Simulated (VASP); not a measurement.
Calculation: LDA (Ceperley-Alder, Perdew-Zunger) with spin-orbit coupling, VASP's LDA PAW potentials (set 64) (plane waves; VASP 6.6.1).

Input for VASP

KPOINTS_OPT:
```
k-points along high-symmetry lines
8
Line-mode
Reciprocal
  0.000000   0.000000   0.000000 ! GAMMA
 -0.500000  -0.500000   0.000000 ! X

 -0.500000  -0.500000   0.000000 ! X
 -0.375000  -0.375000   0.250000 ! U

 -0.375000   0.000000   0.375000 ! K
  0.000000   0.000000   0.000000 ! GAMMA

  0.000000   0.000000   0.000000 ! GAMMA
 -0.000000  -0.000000   0.500000 ! L

 -0.000000  -0.000000   0.500000 ! L
 -0.500000  -0.250000   0.250000 ! W

 -0.500000  -0.250000   0.250000 ! W
 -0.500000  -0.500000   0.000000 ! X
```

**POSCAR**
```
HgTe
1
    0.0000000000     3.2241344810     3.2241344810
    3.2241344810     0.0000000000     3.2241344810
    3.2241344810     3.2241344810     0.0000000000
Hg Te
1 1
Direct
  0.0000000000   0.0000000000   0.0000000000
  0.2500000000   0.2500000000   0.2500000000
```

### INCAR
```
SYSTEM = HgTe
PREC = Accurate
ENCUT = 400
EDIFF = 1E-6
NELM = 100
ALGO = Normal
LREAL = .FALSE.
LASPH = .TRUE.
ISMEAR = 0
SIGMA = 0.05
LMAXMIX = 6
LWAVE = .FALSE.
LCHARG = .FALSE.
LSORBIT = .TRUE.
MAGMOM = 0 0 0 0 0 0
GGA_COMPAT = .FALSE.
```

**KPOINTS**
```
Automatic mesh
0
Gamma
9 9 9
0 0 0
```

POTCAR, in this order: Hg Te (LDA.64 set). Program: vasp_ncl.

The resulting files:

OSZICAR:
```
       N       E                     dE             d eps       ncg     rms          rms(c)
DAV:   1     0.100657004941E+03    0.10066E+03   -0.68801E+03  2868   0.976E+02
DAV:   2    -0.735844065021E+00   -0.10139E+03   -0.97649E+02  3174   0.259E+02
DAV:   3    -0.561583710113E+01   -0.48800E+01   -0.48455E+01  3352   0.572E+01
DAV:   4    -0.568196243324E+01   -0.66125E-01   -0.66073E-01  3618   0.592E+00
DAV:   5    -0.568255040235E+01   -0.58797E-03   -0.58795E-03  3286   0.591E-01    0.101E+01
DAV:   6    -0.546802196905E+01    0.21453E+00   -0.48791E-01  3118   0.110E+01    0.726E+00
DAV:   7    -0.545791925146E+01    0.10103E-01   -0.13583E-01  2974   0.282E+00    0.363E+00
DAV:   8    -0.545441199476E+01    0.35073E-02   -0.77392E-03  3118   0.110E+00    0.116E+00
DAV:   9    -0.545395047504E+01    0.46152E-03   -0.96326E-04  2966   0.355E-01    0.331E-01
DAV:  10    -0.545391118481E+01    0.39290E-04   -0.33444E-04  3032   0.234E-01    0.826E-02
DAV:  11    -0.545390966352E+01    0.15213E-05   -0.17895E-05  3182   0.508E-02    0.305E-02
DAV:  12    -0.545391050286E+01   -0.83934E-06   -0.13772E-05  3110   0.447E-02    0.160E-02
DAV:  13    -0.545391016577E+01    0.33708E-06   -0.16241E-06  2752   0.133E-02
   1 F= -.54539102E+01 E0= -.54538710E+01  d E =-.783985E-04  mag=    -0.0000    -0.0000     0.0000
       N       E                     dE             ncg
```

**OUTCAR**
```
------------------------ aborting loop because EDIFF is reached ----------------------------------------
  FORCE on cell =-STRESS in cart. coord.  units (eV):
  Direction    XX          YY          ZZ          XY          YZ          ZX
  --------------------------------------------------------------------------------------
  Total       -0.1212664     -0.1212664     -0.1212664     -0.0000000      0.0000000     -0.0000000
  in kB       -2.8985549     -2.8985549     -2.8985549     -0.0000000      0.0000000     -0.0000000
  external PRESSURE =      -2.8985549 kB  Pullay stress =       0.0000000 kB
  volume of cell :       67.03
      direct lattice vectors                 reciprocal lattice vectors
     0.000000000  3.224134481  3.224134481    -0.155080380  0.155080380  0.155080380
     3.224134481  0.000000000  3.224134481     0.155080380 -0.155080380  0.155080380
     3.224134481  3.224134481  0.000000000     0.155080380  0.155080380 -0.155080380
 POSITION                                       TOTAL-FORCE (eV/Angst)
 -----------------------------------------------------------------------------------
      0.00000      0.00000      0.00000         0.000000     -0.000000     -0.000000
      1.61207      1.61207      1.61207        -0.000000      0.000000      0.000000
 -----------------------------------------------------------------------------------
    total drift:                                0.000000      0.000000      0.000000
  FREE ENERGIE OF THE ION-ELECTRON SYSTEM (eV)
  ---------------------------------------------------
  free  energy   TOTEN  =        -5.4539101658 eV

  energy  without entropy=       -5.4538317673  energy(sigma->0) =       -5.45387097

 Ion:    1  E_soc:     -0.6164753

 Ion:    2  E_soc:     -0.2290590
```
(Selected blocks of OUTCAR.)

**OUTCAR**
```
 val. band max:        3.2386999245   @ k =   0.0000   0.0000   0.0000

 cond. band min:       3.5722758741   @ k =   0.1111   0.0000   0.0000


 Fermi energy:         3.2388334116

 k-point     1 :       0.0000    0.0000    0.0000
  band No.  band energies     occupation
      1      -9.1147      1.00000
      2      -9.1147      1.00000
      3      -5.2681      1.00000
      4      -5.2681      1.00000
      5      -5.2681      1.00000
      6      -5.2681      1.00000
      7      -3.9022      1.00000
      8      -3.9022      1.00000
      9      -3.4032      1.00000
     10      -3.4032      1.00000
     11      -3.4032      1.00000
     12      -3.4032      1.00000
     13       2.1359      1.00000
     14       2.1359      1.00000
     15       2.4674      1.00000
     16       2.4674      1.00000
     17       3.2387      0.50151
     18       3.2387      0.50151
     19       3.2387      0.50151
     20       3.2387      0.50151
     21       6.3275      0.00000
     22       6.3275      0.00000
     23       7.4629      0.00000
     24       7.4629      0.00000
     25       7.4629      0.00000
     26       7.4629      0.00000

 k-point     2 :       0.1111    0.0000    0.0000
  band No.  band energies     occupation
      1      -9.0530      1.00000
      2      -9.0530      1.00000
      3      -5.2808      1.00000
      4      -5.2474      1.00000
      5      -5.2445      1.00000
      6      -5.2445      1.00000
      7      -3.8840      1.00000
      8      -3.8840      1.00000
      9      -3.4201      1.00000
     10      -3.4140      1.00000
     11      -3.4140      1.00000
     12      -3.3577      1.00000
     13       1.2103      1.00000
     14       1.2103      1.00000
     15       2.5190      1.00000
     16       2.5190      1.00000
     17       3.0587      1.00000
     18       3.1266      0.99925
     19       3.5723      0.00000
     20       3.5723      0.00000
     21       6.5454      0.00000
     22       6.5454      0.00000
...
```

The compound is HgTe in the zinc blende structure. It was relaxed first. It has no gap at this level: the fourfold level at Γ (3.2387 eV) is half filled. The band edges that OUTCAR prints don't span a gap, as the upper one leaves out this level and is read at the next point of the mesh.
